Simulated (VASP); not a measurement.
Level of theory: LDA (Ceperley-Alder, Perdew-Zunger), VASP's LDA PAW potentials (set 64) (plane waves; VASP 6.6.1).

A VASP calculation is set up with these files.

File POSCAR:
```
Al2ZnSe4
1
   -2.7667990000     2.7667990000     5.4250410000
    2.7667990000    -2.7667990000     5.4250410000
    2.7667990000     2.7667990000    -5.4250410000
Al Zn Se
2 1 4
Direct
  0.2500000000   0.7500000000   0.5000000000
  0.5000000000   0.5000000000   0.0000000000
  0.0000000000   0.0000000000   0.0000000000
  0.3931800000   0.8821900000   0.0127300000
  0.1178100000   0.1305400000   0.5109900000
  0.8694600000   0.3804500000   0.9872700000
  0.6195500000   0.6068200000   0.4890100000
```

**INCAR**
```
SYSTEM = Al2ZnSe4
PREC = Accurate; ENCUT = 300; LREAL = .FALSE.
LASPH = .TRUE.
EDIFF = 1E-6; NELM = 100; ALGO = Normal
LMAXMIX = 4
ISMEAR = 0; SIGMA = 0.01
ISIF = 2
LWAVE = .FALSE.; LCHARG = .FALSE.
```

### KPOINTS
```
Automatic mesh
0
gamma
4 4 4
0 0 0
```

POTCAR, in this order: Al Zn Se (LDA.64 set). Program: vasp_std.

Output

**OUTCAR**
```
 ion  position               nearest neighbor table
   1  0.250  0.750  0.500-   7 2.38   4 2.38   6 2.38   5 2.38
   2  0.500  0.500  0.000-   6 2.39   5 2.39   7 2.39   4 2.39
   3  0.000  0.000  0.000-   5 2.46   4 2.46   7 2.46   6 2.46
   4  0.393  0.882  0.013-   1 2.38   2 2.39   3 2.46
   5  0.118  0.131  0.511-   1 2.38   2 2.39   3 2.46
   6  0.869  0.380  0.987-   1 2.38   2 2.39   3 2.46
   7  0.620  0.607  0.489-   1 2.38   2 2.39   3 2.46
  LATTYP: Found a body centered tetragonal cell.
 ALAT       =     5.5335980000
 C/A-ratio  =     1.9607644068
 Subroutine PRICEL returns:
 Original cell was already a primitive cell.
 Subroutine GETGRP returns: Found  4 space group operations
The static configuration has the point symmetry S_4 .
The dynamic configuration has the point symmetry S_4 .
 Subroutine INISYM returns: Found  4 space group operations
 Subroutine IBZKPT returns following result:
 Found     14 irreducible k-points:

 Following reciprocal coordinates:
            Coordinates               Weight
  0.000000  0.000000  0.000000      1.000000
  0.250000 -0.000000  0.000000      8.000000
  0.500000 -0.000000  0.000000      4.000000
  0.250000  0.250000  0.000000      8.000000
  0.500000  0.250000  0.000000      8.000000
  0.500000 -0.250000 -0.250000      8.000000
 -0.250000  0.250000  0.000000      4.000000
  0.500000  0.500000  0.000000      2.000000
  0.250000  0.250000  0.250000      2.000000
 -0.250000  0.250000  0.250000      4.000000
  0.500000  0.500000  0.250000      4.000000
 -0.250000  0.500000  0.250000      8.000000
 -0.250000 -0.250000  0.250000      2.000000
  0.500000  0.500000  0.500000      1.000000
   k-points           NKPTS =     14   k-points in BZ     NKDIM =     14   number of bands    NBANDS=     25
   number of dos      NEDOS =    301   number of ions     NIONS =      7
   total plane-waves  NPLWV =  64000
   dimension x,y,z NGX =    40 NGY =   40 NGZ =   40
   dimension x,y,z NGXF=    80 NGYF=   80 NGZF=   80
   ions per type =               2   1   4
   PREC   = accura    normal or accurate (medium, high low for compatibility)
   ISTART =      0    job   : 0-new  1-cont  2-samecut
   ICHARG =      2    charge: 1-file 2-atom 10-const
   ISPIN  =      1    spin polarized calculation?
   LNONCOLLINEAR =      F non collinear calculations
   LSORBIT =      F    spin-orbit coupling
   INIWAV =      1    electr: 0-lowe 1-rand  2-diag
   ENCUT  =  300.0 eV  22.05 Ry    4.70 a.u.   9.45  9.45  9.45*2*pi/ulx,y,z
   NELM   =    100;   NELMIN=  2; NELMDL= -5     # of ELM steps
   EDIFF  = 0.1E-05   stopping-criterion for ELM
   LREAL  =      F    real-space projection
   NLSPLINE    = F    spline interpolate recip. space projectors
   LMAXMIX     =    4 max onsite mixed and CHGCAR
   VOSKOWN=      0    Vosko Wilk Nusair interpolation
   EDIFFG = 0.1E-04   stopping-criterion for IOM
   NSW    =      0    number of steps for IOM
   NBLOCK =      1;   KBLOCK =      1    inner block; outer block
   IBRION =     -1    ionic relax: 0-MD 1-quasi-New 2-CG
   NFREE  =      0    steps in history (QN), initial steepest desc. (CG)
   ISIF   =      2    stress and relaxation
   ISYM   =      2    0-nonsym 1-usesym 2-fastsym
   TEIN   =    0.0    initial temperature
   TEBEG  =    0.0;   TEEND  =   0.0 temperature during run
   SMASS  =  -3.00    Nose mass-parameter (am)
   PSTRESS=    0.0 pullay stress
   NELECT =      42.0000    total number of electrons
   EFERMI =   0.00;   METHOD = LEGACY
   ISMEAR =     0;   SIGMA  =   0.01  broadening in eV -4-tet -1-fermi 0-gaus
   IALGO  =     38    algorithm
   LDIAG  =      T    sub-space diagonalisation (order eigenvalues)
   IMIX   =      4    mixing-type and parameters
     AMIX     =   0.40;   BMIX     =  1.00
     AMIX_MAG =   1.60;   BMIX_MAG =  1.00
...
```

OSZICAR:
```
       N       E                     dE             d eps       ncg     rms          rms(c)
DAV:   1     0.185648084440E+03    0.18565E+03   -0.13235E+04   700   0.101E+03
DAV:   2    -0.171789099805E+02   -0.20283E+03   -0.19948E+03   850   0.233E+02
DAV:   3    -0.333210990056E+02   -0.16142E+02   -0.16112E+02   849   0.724E+01
DAV:   4    -0.335597136982E+02   -0.23861E+00   -0.23846E+00   904   0.981E+00
DAV:   5    -0.335628823133E+02   -0.31686E-02   -0.31675E-02   879   0.109E+00    0.837E+00
DAV:   6    -0.325899811771E+02    0.97290E+00   -0.22198E+00  1100   0.405E+01    0.593E+00
DAV:   7    -0.324969026970E+02    0.93078E-01   -0.15744E+00   821   0.638E+00    0.209E+00
DAV:   8    -0.324822206157E+02    0.14682E-01   -0.50395E-02   875   0.175E+00    0.786E-01
DAV:   9    -0.324803080996E+02    0.19125E-02   -0.83370E-03  1008   0.105E+00    0.146E-01
DAV:  10    -0.324802885542E+02    0.19545E-04   -0.59065E-04   851   0.291E-01    0.756E-02
DAV:  11    -0.324803081297E+02   -0.19576E-04   -0.13747E-04   901   0.796E-02    0.279E-02
DAV:  12    -0.324803085086E+02   -0.37886E-06   -0.19373E-05   830   0.279E-02    0.149E-02
DAV:  13    -0.324803090007E+02   -0.49216E-06   -0.36455E-06   781   0.360E-02
   1 F= -.32480309E+02 E0= -.32480309E+02  d E =-.146496E-39
```

### OUTCAR
```
------------------------ aborting loop because EDIFF is reached ----------------------------------------
  FORCE on cell =-STRESS in cart. coord.  units (eV):
  Direction    XX          YY          ZZ          XY          YZ          ZX
  --------------------------------------------------------------------------------------
  Total       -0.9778754     -0.9778754     -1.0889274      0.0000000     -0.0000000      0.0000000
  in kB       -9.4313938     -9.4313938    -10.5024661      0.0000000     -0.0000000      0.0000000
  external PRESSURE =      -9.7884179 kB  Pullay stress =       0.0000000 kB
  volume of cell :      166.12
      direct lattice vectors                 reciprocal lattice vectors
    -2.766799000  2.766799000  5.425041000     0.000000000  0.180714248  0.092165202
     2.766799000 -2.766799000  5.425041000     0.180714248  0.000000000  0.092165202
     2.766799000  2.766799000 -5.425041000     0.180714248  0.180714248  0.000000000
  FREE ENERGIE OF THE ION-ELECTRON SYSTEM (eV)
  ---------------------------------------------------
  free  energy   TOTEN  =       -32.4803090007 eV

  energy  without entropy=      -32.4803090007  energy(sigma->0) =      -32.48030900
```
(Selected blocks of OUTCAR.)

At this cut-off the stress carries a Pulay error, which pulls relaxed volumes low.

The structure comes from a computed database's Al2ZnSe4 entry (I-4); how it stands against other phases isn't given here. The cell was not relaxed at this level.
